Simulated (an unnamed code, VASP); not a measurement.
# Si5H3O (HO:Si(100)-2x1): VASP beside the unnamed code, part 2 of 2

Aim: how closely do two programs agree when they are given the same cell, functional and k mesh? The cell is taken from a series of runs on this material, whose earlier steps may have relaxed, scaled, displaced or heated it; both programs get it as it stands.

VASP 6.6.1 and the unnamed code.

So far: The structure; the unnamed code: single point, PBE with D3(BJ); VASP: single point, PBE with D3(BJ); Side by side; VASP: single point, PBE.

### Step 6. The unnamed code: single point, PBE

Level of this step: the unnamed code beside VASP: Kohn-Sham DFT, plane waves, PBE (unnamed code).

The same cell, functional, mesh and smearing now go to the unnamed code, which takes its cutoff from its data sets.

The cell is taken from a series of runs on this material, whose earlier steps may have relaxed, scaled, displaced or heated it; both programs get it as it stands.

input.yaml reads:

```yaml
crystal:
  lattice:
    - [15.4715, 0.0, 0.0]
    - [0.0, 11.60362, 0.0]
    - [0.0, 0.0, 24.4476]
  atoms:
    - { symbol: Si, position: [0.0, 0.0, 0.07586] }
    - { symbol: Si, position: [0.125, 0.0, 0.13179] }
    - { symbol: Si, position: [0.12502, 0.16659, 0.18406] }
    - { symbol: Si, position: [0.00406, 0.1664, 0.24186] }
    - { symbol: Si, position: [0.04569, 0.9994, 0.29027] }
    - { symbol: Si, position: [0.0, 0.33333, 0.07586] }
    - { symbol: Si, position: [0.125, 0.33333, 0.13179] }
    - { symbol: Si, position: [0.12502, 0.49992, 0.18406] }
    - { symbol: Si, position: [0.00406, 0.49973, 0.24186] }
    - { symbol: Si, position: [0.04569, 0.33274, 0.29027] }
    - { symbol: Si, position: [0.0, 0.66667, 0.07586] }
    - { symbol: Si, position: [0.125, 0.66667, 0.13179] }
    - { symbol: Si, position: [0.12502, 0.83326, 0.18406] }
    - { symbol: Si, position: [0.00406, 0.83307, 0.24186] }
    - { symbol: Si, position: [0.04569, 0.66607, 0.29027] }
    - { symbol: Si, position: [0.25, 0.0, 0.07586] }
    - { symbol: Si, position: [0.375, 0.0, 0.13179] }
    - { symbol: Si, position: [0.37498, 0.16675, 0.18893] }
    - { symbol: Si, position: [0.24594, 0.16637, 0.24192] }
    - { symbol: Si, position: [0.20421, 0.99936, 0.29031] }
    - { symbol: Si, position: [0.25, 0.33333, 0.07586] }
    - { symbol: Si, position: [0.375, 0.33333, 0.13179] }
    - { symbol: Si, position: [0.37498, 0.50009, 0.18893] }
    - { symbol: Si, position: [0.24594, 0.4997, 0.24192] }
    - { symbol: Si, position: [0.20421, 0.3327, 0.29031] }
    - { symbol: Si, position: [0.25, 0.66667, 0.07586] }
    - { symbol: Si, position: [0.375, 0.66667, 0.13179] }
    - { symbol: Si, position: [0.37498, 0.83342, 0.18893] }
    - { symbol: Si, position: [0.24594, 0.83303, 0.24192] }
    - { symbol: Si, position: [0.20421, 0.66603, 0.29031] }
[... 72 atom lines left out ...]
    - { symbol: O, position: [0.74177, 0.99055, 0.35486] }
    - { symbol: H, position: [0.7458, 0.06383, 0.37387] }
    - { symbol: O, position: [0.74177, 0.32388, 0.35486] }
    - { symbol: H, position: [0.7458, 0.39717, 0.37387] }
    - { symbol: O, position: [0.74177, 0.65722, 0.35486] }
    - { symbol: H, position: [0.7458, 0.7305, 0.37387] }
kpoints:
  mp_grid: { grid: [1, 1, 1] }
hamiltonian:
  xc: pbe
scf:
  occupations: { method: fermi_dirac, width: 0.025 }
output:
  forces: true
```

Started as:

```
$ dft run input.yaml --threads 6 --pin off --max-ram 76800MiB --backend cuda --events-out ev --progress --plain --runs-dir out
```

Numbers of over 12 decimals in the logs are rounded to 6 here.

What it wrote:

```text
[...]
GPU buffer pool allocated for 1555200 grid points (all kernels)
[...]
SCF iter   1: F=—  HF=-45523.144282 eV  |F-HF|=—  |Δ(HF+E_count)|=         —  Δρ=2.04e-3  dr2=7.08e-1  ethr=1.77e-3  ⟨swp⟩=8.0  Hψ=1582  notcnv=0  defer=48
[...]
atom   5  Si     0.00031666     0.00388561     0.05704146
  atom   6  Si     0.08831023     0.00125954     0.49994160
  atom   7  Si     0.00138349    -0.00949779    -0.83661440
  atom   8  Si     0.00092797    -0.00182073     0.01615193
[...]
atom 105  O      0.00761365     0.00534200     0.03245728
  atom 106  H      0.00464134    -0.00763436     0.01573290
  atom 107  O      0.00761365     0.00534200     0.03245728
  atom 108  H      0.00464134    -0.00763436     0.01573290
  max |Σ_I F_I| component: 1.70e-4 eV/Å
[key lines of the parts left out:]
SCF converged after 9 iterations
Free energy (F): -45523.110462 eV
Fermi energy:    -1.037075 eV
```

The job ended after 3.4 s (1 × NVIDIA H100 80GB HBM3 with 6 threads of AMD EPYC 7R13 (Zen 3), shared host; peak memory 1.7 GiB).

### Step 7. Side by side

The two programs side by side:

| quantity | unnamed code | VASP | difference |
| --- | --- | --- | --- |
| gap on the k mesh (eV) | 1.067 | 1.067 | 0.000 |

Forces on 10 of the 108 atoms, those with the largest forces and the largest differences (eV/Å; atoms numbered as in POSCAR):

| atom | unnamed code x, y, z | VASP x, y, z |
| --- | --- | --- |
| Si2 | 0.001, -0.009, -0.837 | 0.001, -0.009, -0.836 |
| Si7 | 0.001, -0.009, -0.837 | 0.001, -0.009, -0.836 |
| Si11 | 0.088, 0.001, 0.500 | 0.089, 0.001, 0.489 |
| Si12 | 0.001, -0.009, -0.837 | 0.001, -0.009, -0.836 |
| Si32 | 0.001, -0.009, -0.837 | 0.001, -0.009, -0.836 |
| Si37 | 0.001, -0.009, -0.837 | 0.001, -0.009, -0.836 |
| Si42 | 0.001, -0.009, -0.837 | 0.001, -0.009, -0.836 |
| H86 | -0.003, -0.004, 0.018 | -0.023, 0.077, 0.096 |
| H91 | -0.003, -0.004, 0.018 | -0.023, 0.077, 0.096 |
| H93 | -0.003, -0.004, 0.018 | -0.023, 0.077, 0.096 |

The forces differ by 29 meV/Å r.m.s., which is 15.3 % of the r.m.s. force of 0.189 eV/Å (both taken over all components). A gap on the mesh is an upper bound, since the band edges may lie between its points. Where the cell holds vacuum, a pressure given here is an average over it and none of the material.

### Step 8. VASP: single point, RPBE with D3(BJ)

With cell and atoms fixed, the geometry can't cause a difference; cores, projectors, grids and the points listed under the comparison can.

INCAR reads:

```
SYSTEM = Si5H3O
PREC = Accurate
ENCUT = 520
EDIFF = 1E-06
NELM = 120
ISMEAR = -1
SIGMA = 0.025
LREAL = Auto
ALGO = Normal
GGA = RP
IVDW = 12
NBANDS = 256
LORBIT = 11
LWAVE = .FALSE.
LCHARG = .FALSE.
ISIF = 2
LASPH = .TRUE.
GGA_COMPAT = .FALSE.
EFERMI = MIDGAP
NCORE = 2
```

POSCAR reads:

```
Si5H3O
1.0
   15.4715000000      0.0000000000      0.0000000000
    0.0000000000     11.6036200000      0.0000000000
    0.0000000000      0.0000000000     24.4476000000
Si H O
60 36 12
Direct
    0.0000000000      0.0000000000      0.0758600000
    0.1250000000      0.0000000000      0.1317900000
    0.1250200000      0.1665900000      0.1840600000
    0.0040600000      0.1664000000      0.2418600000
    0.0456900000      0.9994033333      0.2902700000
    0.0000000000      0.3333333333      0.0758600000
    0.1250000000      0.3333333333      0.1317900000
    0.1250200000      0.4999233333      0.1840600000
    0.0040600000      0.4997333333      0.2418600000
    0.0456900000      0.3327366667      0.2902700000
    0.0000000000      0.6666666667      0.0758600000
    0.1250000000      0.6666666667      0.1317900000
    0.1250200000      0.8332566667      0.1840600000
    0.0040600000      0.8330666667      0.2418600000
    0.0456900000      0.6660700000      0.2902700000
    0.2500000000      0.0000000000      0.0758600000
    0.3750000000      0.0000000000      0.1317900000
    0.3749800000      0.1667533333      0.1889300000
    0.2459400000      0.1663666667      0.2419200000
    0.2042100000      0.9993633333      0.2903100000
    0.2500000000      0.3333333333      0.0758600000
    0.3750000000      0.3333333333      0.1317900000
    0.3749800000      0.5000866667      0.1889300000
    0.2459400000      0.4997000000      0.2419200000
    0.2042100000      0.3326966667      0.2903100000
    0.2500000000      0.6666666667      0.0758600000
    0.3750000000      0.6666666667      0.1317900000
    0.3749800000      0.8334200000      0.1889300000
    0.2459400000      0.8330333333      0.2419200000
    0.2042100000      0.6660300000      0.2903100000
[... 72 atom lines left out ...]
    0.5079900000      0.9907400000      0.3547900000
    0.5079900000      0.3240733333      0.3547900000
    0.5079900000      0.6574066667      0.3547900000
    0.7417700000      0.9905500000      0.3548600000
    0.7417700000      0.3238833333      0.3548600000
    0.7417700000      0.6572166667      0.3548600000
```

KPOINTS reads:

```
Automatic mesh
0
Gamma
1 1 1
0 0 0
```

PAW data sets: Si, H and O (PBE family, release 64).

Started as:

```
$ mpirun -np 8 vasp_gam
```

What it wrote:

```text
[banner, memory and clock lines left out]
running    8 mpi-ranks, on    1 nodes
[...]
|                                                                             |
|               ----> ADVICE to this user running VASP <----                  |
|                                                                             |
|     You enforced a specific xc type in the INCAR file but a different       |
|     [... a line on the potential file left out ...]
|     I HOPE YOU KNOW WHAT YOU ARE DOING!                                     |
|                                                                             |

 LDA part: xc-table for (Slater+PW92), standard interpolation
 POSCAR, INCAR and KPOINTS ok, starting setup
[...]
entering main loop
       N       E                     dE             d eps       ncg     rms          rms(c)
DAV:   1     0.243994395822E+04    0.24399E+04   -0.13431E+05   520   0.107E+03
DAV:   2    -0.139953572872E+03   -0.25799E+04   -0.24398E+04   640   0.218E+02
DAV:   3    -0.529092231408E+03   -0.38914E+03   -0.38374E+03   672   0.848E+01
DAV:   4    -0.546577712680E+03   -0.17485E+02   -0.17392E+02   624   0.203E+01
[...]
DAV:  29    -0.514490930063E+03   -0.61456E-05   -0.27764E-07   432   0.108E-03    0.622E-04
DAV:  30    -0.514490931260E+03   -0.11970E-05   -0.11703E-07   456   0.674E-04    0.712E-04
DAV:  31    -0.514490931810E+03   -0.54988E-06   -0.15361E-08   400   0.348E-04
   1 F= -.57911413E+03 E0= -.57911413E+03  d E =-.335788E-09
```

OUTCAR, selected parts (step 8):

```text
  FREE ENERGIE OF THE ION-ELECTRON SYSTEM (eV)
  ---------------------------------------------------
  free  energy   TOTEN  =      -579.1141284426 eV

  energy  without entropy=     -579.1141284422  energy(sigma->0) =     -579.11412844
```

### Step 9. The unnamed code: single point, RPBE with D3(BJ)

The same cell, functional, mesh and smearing now go to the unnamed code, which takes its cutoff from its data sets.

The cell is taken from a series of runs on this material, whose earlier steps may have relaxed, scaled, displaced or heated it; both programs get it as it stands.

Edit input.yaml of step 6 so:

```diff
@@ -46,3 +46,4 @@
 hamiltonian:
-  xc: pbe
+  xc: rpbe
+  dispersion: d3bj
 scf:
```

Started as:

```
$ dft run input.yaml --threads 6 --pin off --max-ram 76800MiB --backend cuda --events-out ev --progress --plain --runs-dir out
```

What it wrote:

```text
[...]
GPU buffer pool allocated for 1555200 grid points (all kernels)
[...]
SCF iter   1: F=—  HF=-45800.353233 eV  |F-HF|=—  |Δ(HF+E_count)|=         —  Δρ=2.86e-3  dr2=9.03e-1  ethr=1.77e-3  ⟨swp⟩=8.0  Hψ=1585  notcnv=0  defer=47
[...]
atom   5  Si     0.31233480     0.02964314    -0.54753096
  atom   6  Si     0.12130047     0.00131352     0.86362069
  atom   7  Si     0.00126787    -0.00971039    -0.58454747
  atom   8  Si     0.00083992     0.00032189     0.21690728
[...]
atom 105  O      0.07035712    -0.01024690     0.18355734
  atom 106  H     -0.01671007    -0.01518893    -0.05280202
  atom 107  O      0.07035712    -0.01024690     0.18355734
  atom 108  H     -0.01671007    -0.01518893    -0.05280202
  max |Σ_I F_I| component: 9.64e-5 eV/Å
[key lines of the parts left out:]
SCF converged after 10 iterations
Free energy (F): -45800.306794 eV
Fermi energy:    -0.945676 eV
```

Wall time 3.1 s (1 × NVIDIA H100 80GB HBM3 with 6 threads of AMD EPYC 7R13 (Zen 3), shared host); peak memory 1.7 GiB.

### Step 10. Side by side

What differs besides the data sets and the points named for the pairs above, as far as they apply: the unnamed code makes its cores anew for this functional, VASP keeps those of its PBE data sets. Total energies have different zeros and are not compared.

Compared:

| quantity | unnamed code | VASP | difference |
| --- | --- | --- | --- |
| gap on the k mesh (eV) | 1.139 | 1.134 | +0.006 |

Forces on 10 of the 108 atoms, those with the largest forces and the largest differences (eV/Å; atoms numbered as in POSCAR):

| atom | unnamed code x, y, z | VASP x, y, z |
| --- | --- | --- |
| Si1 | 0.121, 0.001, 0.864 | 0.122, 0.001, 0.857 |
| Si6 | 0.121, 0.001, 0.864 | 0.122, 0.001, 0.857 |
| Si11 | 0.121, 0.001, 0.864 | 0.122, 0.001, 0.857 |
| Si21 | -0.121, 0.001, 0.863 | -0.122, 0.001, 0.856 |
| Si31 | 0.121, 0.001, 0.864 | 0.122, 0.001, 0.857 |
| Si36 | 0.121, 0.001, 0.864 | 0.122, 0.001, 0.857 |
| Si41 | 0.121, 0.001, 0.864 | 0.122, 0.001, 0.857 |
| H86 | 0.019, -0.012, -0.050 | -0.001, 0.060, 0.023 |
| H91 | 0.019, -0.012, -0.050 | -0.001, 0.060, 0.023 |
| H93 | 0.019, -0.012, -0.050 | -0.001, 0.060, 0.023 |

The forces differ by 28 meV/Å r.m.s., which is 10.6 % of the r.m.s. force of 0.261 eV/Å (both taken over all components). A gap on the mesh is an upper bound, since the band edges may lie between its points. Where the cell holds vacuum, a pressure given here is an average over it and none of the material.

### Step 11. Outcome

* r.m.s. force difference (single point, PBE with D3(BJ)): 11 % of the r.m.s. force
* r.m.s. force difference (single point, PBE): 29 meV/Å
* r.m.s. force difference (single point, RPBE with D3(BJ)): 11 % of the r.m.s. force

What this shows: The r.m.s. force difference is 11 % of the r.m.s. force (single point, PBE with D3(BJ)), beyond the 3 % picked in this series as the mark of a large difference. What causes the difference of the single point, PBE with D3(BJ) pair stays open here. What causes the difference of the single point, PBE pair stays open here. What causes the difference of the single point, RPBE with D3(BJ) pair stays open here. How closely two codes agree says nothing of how well the functional describes the real material.

[Lines on the potential files, build, host, timing and source positions are cut from VASP's logs without a mark.]

[Logs are printed without paths, hosts, clocks, repeated set-up lines and the standing remarks that a program may print on its own settings, such as how far it seeks lower states.]

[Hosts, paths, dates, database ids (printed as entryN), source tags and the programs' standing remarks are cut or masked in the printed files.]

[VASP runs that did not converge can be left out without a line of their own.]
